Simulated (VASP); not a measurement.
# Y7Rh16 (a cell with a defect) in VASP: further runs

The runs below take Y7Rh16 (a cell with a defect) through single point, with PBEsol.

All numbers are computed with VASP 6.6.1; they aren't measurements. Logs are shortened: lines on timing, memory, paths and dates and some standing lists are left out, and cuts for length are marked.

## (1) The cell of the first run

The cell holds a defect, 23 atoms: a = 10.527 Å, b = 10.527 Å, c = 5.263 Å, α = 60.00°, β = 60.00°, γ = 60.00°.

## (2) Single point, PBEsol (atoms taken out)

The input, INCAR:

```
SYSTEM = Y7Rh16
PREC     = Accurate       ! precision mode
ENCUT    = 520            ! plane-wave cutoff, eV
EDIFF    = 1E-7           ! SCF threshold, eV
ISMEAR   = 0              ! smearing method
SIGMA    = 0.05           ! smearing width, eV
LREAL    = Auto         
LASPH    = .TRUE.         ! aspherical terms in the spheres
NELM     = 100            ! most SCF steps
ALGO     = Normal         ! electronic algorithm
ISIF     = 2              ! what is computed and relaxed
LWAVE    = .FALSE.        ! write WAVECAR
LCHARG   = .TRUE.         ! write CHGCAR
GGA      = PS             ! functional
LELF     = .TRUE.         ! ELF
LVHAR    = .TRUE.       
NBANDS   = 176            ! bands
LUSENCCL = .FALSE.
```

The input, KPOINTS:

```
Automatic mesh
0
G
  3 3 3
  0 0 0
```

The input, POSCAR:

```
Y7Rh16
1.0
    0.0000000000      7.4435776766      7.4435776766
    7.4435776766      0.0000000000      7.4435776766
    3.7217888383      3.7217888383      0.0000000000
Y Rh
7 16
Direct
    0.3741686620      0.3583136518      0.7675176170
    0.1347520700      0.2900987393      0.5751490998
    0.3774396697      0.8944929158      0.7280675013
    0.2582533673      0.7460943166      0.4956522468
    0.7642950403      0.2695881721      0.4661168528
    0.8691655117      0.8789014214      0.7519330412
    0.7616594797      0.7106225971      0.5277178758
    0.0623761208      0.0517665720      0.1432202425
    0.3140964737      0.0628426975      0.1230608505
    0.0623319888      0.3146379472      0.1230300858
    0.0623761208      0.0517665720      0.6284944154
    0.0645154146      0.5738961405      0.1024000868
    0.3124245626      0.5585490849      0.1290262615
    0.0658703410      0.8115742540      0.1225553141
    0.0645154818      0.5738960733      0.6207767556
    0.5687602365      0.0612761793      0.1208606989
    0.8155539935      0.0630255397      0.1214205103
    0.5645601057      0.3114202741      0.1240196637
    0.5687601694      0.0612762464      0.6190664221
    0.5573494602      0.5619398603      0.1314881153
    0.8131542066      0.5660118942      0.1208339644
    0.5633701537      0.8127546676      0.1238752439
    0.5573493930      0.5619399275      0.6299332396
```

Potentials or basis: VASP PAW PBE potentials, release 64 (Y_sv, Rh_pv).

Started as:

```console
$ cat potpaw_PBE.64/Y_sv/POTCAR potpaw_PBE.64/Rh_pv/POTCAR > POTCAR
$ mpirun -np 1 vasp_std > vasp.out
```

OUTCAR:

```text
SYSTEM = Y7Rh16
   PREC = Accurate
   ENCUT = 520
   EDIFF = 1E-7
   ISMEAR = 0
   LREAL = Auto
   LASPH = .TRUE.
   NELM = 100
   ISIF = 2
   GGA = PS

 ion  position               nearest neighbor table
   1  0.374  0.358  0.768-   9 2.92  10 3.00  19 3.00  16 3.00  18 3.10  18 3.10  15 3.12  12 3.12
                            13 3.14  13 3.14  20 3.17  23 3.17   4 3.34   5 3.37   2 3.60   2 3.60
   2  0.135  0.290  0.575-  10 2.70  10 2.70  15 2.80  12 2.80  11 2.82   8 2.82  13 3.35   9 3.41
                             9 3.41   3 3.55   1 3.60   1 3.60   7 4.19   5 4.33   5 4.33
   3  0.377  0.894  0.728-  19 2.97  16 2.97   9 3.00   9 3.00   8 3.07  11 3.07  22 3.08  22 3.08
                            14 3.17  23 3.21  20 3.21   4 3.30   4 3.30  13 3.31   7 3.34   2 3.55
   4  0.258  0.746  0.496-  23 2.99  20 2.99  15 3.01  12 3.01  22 3.04   8 3.04  11 3.04  13 3.09
                            13 3.09   9 3.09  14 3.11  14 3.11   3 3.30   3 3.30   1 3.34   6 3.34
   5  0.764  0.270  0.466-  10 2.88  21 2.88  20 3.01  23 3.01  11 3.06   8 3.06  18 3.15  18 3.15
                            17 3.18  17 3.18  16 3.28  19 3.28   6 3.37   1 3.37   2 4.33   2 4.33
   6  0.869  0.879  0.752-  16 3.00  19 3.00   8 3.01  11 3.01  12 3.03  15 3.03  22 3.04  21 3.06
                            17 3.07  17 3.07  14 3.13  14 3.13   4 3.34   7 3.35   7 3.35   5 3.37
   7  0.762  0.711  0.528-  21 2.91  21 2.91  23 2.95  20 2.95  12 2.96  15 2.96  22 3.15  22 3.15
                            14 3.20   3 3.34   6 3.35   6 3.35  16 3.36  19 3.36  17 3.41   2 4.19
   8  0.062  0.052  0.143-  11 2.55  14 2.57  17 2.60   9 2.66  11 2.71  10 2.72   2 2.82   6 3.01
                             4 3.04   5 3.06   3 3.07
   9  0.314  0.063  0.123-  22 2.63  10 2.65   8 2.66  11 2.66  19 2.67  16 2.67   1 2.92   3 3.00
                             3 3.00   4 3.09   2 3.41   2 3.41
  10  0.062  0.315  0.123-  21 2.63   9 2.65  15 2.69  12 2.69   2 2.70   2 2.70  11 2.72   8 2.72
                             5 2.88   1 3.00
  11  0.062  0.052  0.628-   8 2.55  14 2.57  17 2.60   9 2.66   8 2.71  10 2.72   2 2.82   6 3.01
[... 11 lines left out ...]
  17  0.816  0.063  0.121-   8 2.60  11 2.60  19 2.61  16 2.61  18 2.63  14 2.64   6 3.07   6 3.07
                             5 3.18   5 3.18   7 3.41
  18  0.565  0.311  0.124-  20 2.62  23 2.62  19 2.62  16 2.62  13 2.63  17 2.63   1 3.10   1 3.10
                             5 3.15   5 3.15
  19  0.569  0.061  0.619-  17 2.61  18 2.62  16 2.62  22 2.64  16 2.64   9 2.67   3 2.97   6 3.00
                             1 3.00   5 3.28   7 3.36
  20  0.557  0.562  0.131-  13 2.60  18 2.62  23 2.62  23 2.64  22 2.65  21 2.69   7 2.95   4 2.99
                             5 3.01   1 3.17   3 3.21
  21  0.813  0.566  0.121-  22 2.61  10 2.63  12 2.64  15 2.64  20 2.69  23 2.69   5 2.88   7 2.91
                             7 2.91   6 3.06
  22  0.563  0.813  0.124-  21 2.61   9 2.63  16 2.64  19 2.64  23 2.65  20 2.65   4 3.04   6 3.04
                             3 3.08   3 3.08   7 3.15   7 3.15
  23  0.557  0.562  0.630-  13 2.60  18 2.62  20 2.62  20 2.64  22 2.65  21 2.69   7 2.95   4 2.99
                             5 3.01   1 3.17   3 3.21

  LATTYP: Found a base centered orthorhombic cell.
 ALAT       =    10.5268085028
 B/A-ratio  =     1.4142135624
 C/A-ratio  =     0.5000000000

  Lattice vectors:

 A1 = (  -3.7217888383,   3.7217888383,  -7.4435776766)
 A2 = (  -3.7217888383,   3.7217888383,   7.4435776766)
 A3 = (   3.7217888383,   3.7217888383,   0.0000000000)

Analysis of symmetry for initial positions (statically):
=====================================================================
 Subroutine PRICEL returns:
 Original cell was already a primitive cell.

 Routine SETGRP: Setting up the symmetry group for a
 base centered orthorhombic supercell.

 Subroutine GETGRP returns: Found  2 space group operations
 (whereof  2 operations were pure point group operations)
 out of a pool of  8 trial point group operations.

The static configuration has the point symmetry C_1h.

Analysis of symmetry for dynamics (positions and initial velocities):
=====================================================================
 Subroutine PRICEL returns:
 Original cell was already a primitive cell.

 Routine SETGRP: Setting up the symmetry group for a
 base centered orthorhombic supercell.

 Subroutine GETGRP returns: Found  2 space group operations
 (whereof  2 operations were pure point group operations)
 out of a pool of  8 trial point group operations.

The dynamic configuration has the point symmetry C_1h.

 Subroutine INISYM returns: Found  2 space group operations
 (whereof  2 operations are pure point group operations),
 and found     1 'primitive' translations

----------------------------------------------------------------------------------------

                                     Primitive cell

  volume of cell :     412.4252

  direct lattice vectors                    reciprocal lattice vectors
     0.000000000  7.443577677  7.443577677    -0.067172000  0.067172000  0.067172000
     7.443577677  0.000000000  7.443577677     0.067172000 -0.067172000  0.067172000
     3.721788838  3.721788838  0.000000000     0.134344000  0.134344000 -0.134344000

  length of vectors
[... 58 lines left out ...]
 Grid dimensions read from file:
 generate k-points for:    3    3    3

 Generating k-lattice:

  Cartesian coordinates                     Fractional coordinates (reciprocal lattice)
    -0.022390667  0.022390667  0.022390667     0.333333333  0.000000000  0.000000000
     0.022390667 -0.022390667  0.022390667     0.000000000  0.333333333  0.000000000
     0.044781333  0.044781333 -0.044781333     0.000000000  0.000000000  0.333333333

  Length of vectors
     0.038781772  0.038781772  0.077563545

  Shift w.r.t. Gamma in fractional coordinates (k-lattice)
     0.000000000  0.000000000  0.000000000

 Subroutine IBZKPT returns following result:
 ===========================================

 Found     10 irreducible k-points:

 Following reciprocal coordinates:
            Coordinates               Weight
  0.000000  0.000000  0.000000      1.000000
  0.333333  0.000000  0.000000      2.000000
  0.000000 -0.333333  0.000000      2.000000
  0.333333  0.333333  0.000000      2.000000
 -0.333333  0.333333  0.000000      2.000000
  0.000000  0.000000  0.333333      4.000000
  0.333333  0.000000  0.333333      4.000000
  0.000000 -0.333333 -0.333333      4.000000
 -0.333333  0.000000  0.333333      4.000000
  0.333333  0.333333  0.333333      2.000000
   k-points           NKPTS =     10   k-points in BZ     NKDIM =     10   number of bands    NBANDS=    176
   number of dos      NEDOS =    301   number of ions     NIONS =     23
   total plane-waves  NPLWV = 256000
   dimension x,y,z NGX =    80 NGY =   80 NGZ =   40
   dimension x,y,z NGXF=   160 NGYF=  160 NGZF=   80
   ions per type =               7  16
   NGX,Y,Z   is equivalent  to a cutoff of  12.63, 12.63, 12.63 a.u.
   NGXF,Y,Z  is equivalent  to a cutoff of  25.27, 25.27, 25.27 a.u.
 SYSTEM =  Y7Rh16
   PREC   = accura    normal or accurate (medium, high low for compatibility)
   ISTART =      0    job   : 0-new  1-cont  2-samecut
   ICHARG =      2    charge: 1-file 2-atom 10-const
   ISPIN  =      1    spin polarized calculation?
   LNONCOLLINEAR =      F non collinear calculations
   LSORBIT =      F    spin-orbit coupling
   LASPH  =      T    aspherical Exc in radial PAW
   ENCUT  =  520.0 eV  38.22 Ry    6.18 a.u.  19.57 19.57  9.79*2*pi/ulx,y,z
   NELM   =    100;   NELMIN=  2; NELMDL= -5     # of ELM steps
   EDIFF  = 0.1E-06   stopping-criterion for ELM
   LREAL  =      T    real-space projection
   EDIFFG = 0.1E-05   stopping-criterion for IOM
   NSW    =      0    number of steps for IOM
   IBRION =     -1    ionic relax: 0-MD 1-quasi-New 2-CG
   NFREE  =      0    steps in history (QN), initial steepest desc. (CG)
   ISIF   =      2    stress and relaxation
   ISYM   =      2    0-nonsym 1-usesym 2-fastsym
   POTIM  = 0.5000    time-step for ionic-motion
   TEBEG  =    0.0;   TEEND  =   0.0 temperature during run
   PSTRESS=    0.0 pullay stress
   NELECT =     317.0000    total number of electrons
   NUPDOWN=      -1.0000    fix difference up-down
   EMIN   =  10.00;   EMAX   =-10.00  energy-range for DOS
   EFERMI =   0.00;   METHOD = LEGACY
   ISMEAR =     0;   SIGMA  =   0.05  broadening in eV -4-tet -1-fermi 0-gaus
   EFERMI_NEDOS =   21; number of points for ismear=-14 and -15
   IALGO  =     38    algorithm
   IMIX   =      4    mixing-type and parameters
     AMIX     =   0.40;   BMIX     =  1.00
     AMIX_MAG =   1.60;   BMIX_MAG =  1.00
  volume/ion in A,a.u.               =      17.93       121.01
  Fermi-wavevector in a.u.,A,eV,Ry     =   1.499614  2.833860 30.597361  2.248843
  Thomas-Fermi vector in A             =   2.611221
   LORBIT       =      0    0 simple, 1 ext, 2 COOP (PROOUT), +10 PAW based schemes
   GGA     = PS    functional components
   LHFCALC =     F    Hartree Fock is set to
   AEXX    =    0.0000 exact exchange contribution
   IVDW    =     0    specifies the selected vdW correction
   LEPSILON=     F    determine dielectric tensor
   LRPA    =     F    only Hartree local field effects (RPA)
 non-spin polarized calculation
 Gauss-broadening in eV      SIGMA  =   0.05
  energy-cutoff  :      520.00
  volume of cell :      412.43
 maximum number of plane-waves:     11126
 NGX is ok and might be reduce to    80
   NGX = 39   NGY = 39   NGZ = 19

 number of electron     317.0000005 magnetization

 Free energy of the ion-electron system (eV)
  ---------------------------------------------------
  ext. energy  EPLUGINS =         0.00000000
  ---------------------------------------------------
  free energy    TOTEN  =      -191.75256886 eV

  energy without entropy =     -191.73657061  energy(sigma->0) =     -191.74456974

 E-fermi :   7.5829     XC(G=0): -12.3265

 val. band max:        7.5321000828   @ k =   0.0000   0.0000   0.3333
 cond. band min:       7.5837539795   @ k =  -0.3333   0.0000   0.3333
 fundamental gap:      0.0516538967
 Fermi energy:         7.5829239636

 k-point     1 :       0.0000    0.0000    0.0000
  band No.  band energies     occupation
      1     -39.0226      2.00000
      2     -38.8571      2.00000
      3     -38.8413      2.00000
      4     -38.6711      2.00000
      5     -38.6538      2.00000
      6     -38.5868      2.00000
[... 1719 lines left out ...]
    169       8.8636      0.00000
    170       9.0886      0.00000
 [bands above 170 left out]

------------------------ aborting loop because EDIFF is reached ----------------------------------------

  FORCE on cell =-STRESS in cart. coord.  units (eV):
  Direction    XX          YY          ZZ          XY          YZ          ZX
  --------------------------------------------------------------------------------------
  -------------------------------------------------------------------------------------
  Total       -1.9206533     -1.9206533     -4.7534607      2.9743404     -0.4327745      0.4327739
  in kB       -7.4612979     -7.4612979    -18.4661056     11.5546309     -1.6812297      1.6812275
  external PRESSURE =     -11.1295672 kB  Pullay stress =       0.0000000 kB

 VOLUME and BASIS-vectors are now :
 -----------------------------------------------------------------------------
  energy-cutoff  :      520.00
  volume of cell :      412.43
      direct lattice vectors                 reciprocal lattice vectors
     0.000000000  7.443577677  7.443577677    -0.067172000  0.067172000  0.067172000
     7.443577677  0.000000000  7.443577677     0.067172000 -0.067172000  0.067172000
     3.721788838  3.721788838  0.000000000     0.134344000  0.134344000 -0.134344000

 POSITION                                       TOTAL-FORCE (eV/Angst)
 -----------------------------------------------------------------------------------
      5.52367      5.64169      5.45229         0.050732     -0.050732      0.014088
      4.29996      3.14362      3.16241        -0.314620      0.314620      0.318598
      9.36794      5.51921      9.46773        -0.003575      0.003575     -0.092051
      7.39832      3.76704      7.47594         0.019934     -0.019934      0.005205
      3.74149      7.42388      7.69579        -0.046273      0.046273      0.029555
      9.34071      9.26824     13.01187         0.043916     -0.043916     -0.029049
[... 15 lines left out ...]
      6.51084      4.65453     10.24329         0.030252     -0.030252     -0.021622
      6.52732      6.49315      8.33152         0.021928     -0.009273     -0.006746
 -----------------------------------------------------------------------------------
    total drift:                                0.001208     -0.001280      0.001435

  FREE ENERGIE OF THE ION-ELECTRON SYSTEM (eV)
  ---------------------------------------------------
  free  energy   TOTEN  =      -191.7525688633 eV

  energy  without entropy=     -191.7365706147  energy(sigma->0) =     -191.74456974
```

Wall time 8.8 min (1 × NVIDIA H100 80GB with 1 thread of AMD EPYC 7R13 (Zen 3), shared host); peak memory 1.8 GiB.

What came out:

```yaml
Free_energy: -191.7526 eV
Pressure: -1.1 GPa
Largest_force: 0.547 eV/Å
Band_gap_on_the_k_mesh: zero (an odd number of electrons rules out a gap without spin polarisation)
```

Forces in eV/Å, atoms in the order of the input:
```
Y    0.051 -0.051  0.014
Y   -0.315  0.315  0.319
Y   -0.004  0.004 -0.092
Y    0.020 -0.020  0.005
Y   -0.046  0.046  0.030
Y    0.044 -0.044 -0.029
Y   -0.059  0.059  0.014
Rh   0.059 -0.017  0.024
Rh   0.044 -0.044  0.000
Rh   0.025 -0.025 -0.009
Rh   0.017 -0.059  0.024
Rh  -0.003 -0.013 -0.053
Rh   0.009 -0.009 -0.051
Rh   0.005 -0.005  0.013
Rh   0.013  0.003 -0.053
Rh   0.001 -0.035 -0.037
Rh   0.022 -0.022 -0.003
Rh   0.007 -0.007 -0.023
Rh   0.035 -0.001 -0.037
Rh   0.009 -0.022 -0.007
Rh   0.013 -0.013 -0.021
Rh   0.030 -0.030 -0.022
Rh   0.022 -0.009 -0.007
```

Levels at points of the mesh, in eV from the Fermi level:
| k point | band 154 | band 155 | band 156 | band 157 | band 158 | band 159 | band 160 | band 161 | band 162 | band 163 |
| --- | --- | --- | --- | --- | --- | --- | --- | --- | --- | --- |
| (0.00, 0.00, 0.00) | -0.33 | -0.28 | -0.24 | -0.24 | -0.20 | 0.49 | 0.55 | 0.77 | 0.84 | 0.88 |

Caveat: the k points lie up to 0.40 Å⁻¹ apart, too coarse for converged energies and pressures of a metal; the cell differs from its parent crystal (atoms taken out); the PAW data sets were made with another functional, which shifts forces and pressure a little.

## (3) Single point, PBEsol (atoms taken out)

The input, INCAR:

```
SYSTEM = Y7Rh16
  ALGO = Normal
  EDIFF = 1E-6
  ENCUT = 520
  GGA = PS
  ISIF = 2
  ISMEAR = 0
  LASPH = .TRUE.
  LCHARG = .FALSE.
  LREAL = Auto
  LUSENCCL = .FALSE.
  LWAVE = .FALSE.
  NBANDS = 176
  NELM = 100
  PREC = Accurate
  SIGMA = 0.05
```

The input, KPOINTS:

```
k-points
0
G
  3 3 3
  0 0 0
```

The input, POSCAR:

```
Y7Rh16
1.0
    0.0000000000      7.4435776766      7.4435776766
    7.4435776766      0.0000000000      7.4435776766
    3.7217888383      3.7217888383      0.0000000000
Y Rh
7 16
Direct
    0.3651998566      0.3537481053      0.7810519689
   -0.0052564777      0.3332380084      0.6720185128
    0.3678352828      0.9127146643      0.7194501398
    0.2603298554      0.7444352354      0.4952348400
    0.7553259661      0.2650227600      0.4796512047
    0.8712424699      0.8772421386      0.7515155001
    0.7520552271      0.7288438081      0.5191010517
    0.0649795731      0.0494405400      0.1447684228
    0.3163411604      0.0573247192      0.1263341421
    0.0671632005      0.3086985318      0.1241382894
    0.0649796403      0.0494404728      0.6263912600
    0.0671191357      0.5715701085      0.1039477297
    0.3139413064      0.5603111409      0.1257474619
    0.0636248482      0.8117624028      0.1246127924
    0.0671190685      0.5715701756      0.6186737346
    0.5721461084      0.0613965515      0.1156798568
    0.8170708044      0.0647877971      0.1181413076
    0.5649353957      0.3119163393      0.1231481741
    0.5721460412      0.0613966186      0.6172347760
    0.5607351977      0.5620603669      0.1263072733
    0.8153989605      0.5604937143      0.1241073903
    0.5661254148      0.8105819220      0.1232927283
    0.5607352649      0.5620602997      0.6281015935
```

Potentials or basis: VASP PAW PBE potentials, release 64 (Y_sv, Rh_pv).

Started as:

```console
$ cat potpaw_PBE.64/Y_sv/POTCAR potpaw_PBE.64/Rh_pv/POTCAR > POTCAR
$ mpirun -np 1 vasp_std > vasp.out
```

Wall time 9.8 min (1 × NVIDIA H100 80GB with 1 thread of AMD EPYC 7R13 (Zen 3), shared host); peak memory 1.8 GiB.

It converged, with:

```yaml
Free_energy: -191.7525 eV
Pressure: -1.1 GPa
Largest_force: 0.547 eV/Å
Band_gap_on_the_k_mesh: zero (an odd number of electrons rules out a gap without spin polarisation)
```

Forces in eV/Å, atoms in the order of the input:
```
Y    0.046 -0.046 -0.030
Y    0.314 -0.314 -0.319
Y    0.059 -0.059 -0.014
Y   -0.044  0.044  0.029
Y   -0.052  0.052 -0.014
Y   -0.020  0.020 -0.005
Y    0.003 -0.003  0.093
Rh   0.004  0.013  0.054
Rh  -0.013  0.013  0.021
Rh  -0.024  0.024  0.010
Rh  -0.013 -0.004  0.054
Rh  -0.057  0.017 -0.025
Rh  -0.023  0.023  0.002
Rh  -0.004  0.004 -0.013
Rh  -0.017  0.057 -0.025
Rh  -0.011  0.022  0.009
Rh  -0.008  0.008  0.048
Rh  -0.009  0.009  0.024
Rh  -0.022  0.011  0.009
Rh  -0.001  0.034  0.035
Rh  -0.044  0.044 -0.001
Rh  -0.030  0.030  0.022
Rh  -0.034  0.001  0.035
```

Stress tensor (GPa, compression positive):
```
-0.75  1.16  0.17
 1.16 -0.75 -0.17
 0.17 -0.17 -1.84
```

Levels at points of the mesh, in eV from the Fermi level:
```
           k point  band 155  band 156  band 157  band 158  band 159  band 160  band 161  band 162
(0.00, 0.00, 0.00)     -0.28     -0.24     -0.24     -0.20      0.49      0.55      0.77      0.84
```

Caveat: the k points lie up to 0.40 Å⁻¹ apart, too coarse for converged energies and pressures of a metal; the cell differs from its parent crystal (atoms taken out); the PAW data sets were made with another functional, which shifts forces and pressure a little.

The gap in the log of VASP goes by the Fermi energy; the results here count the filled bands.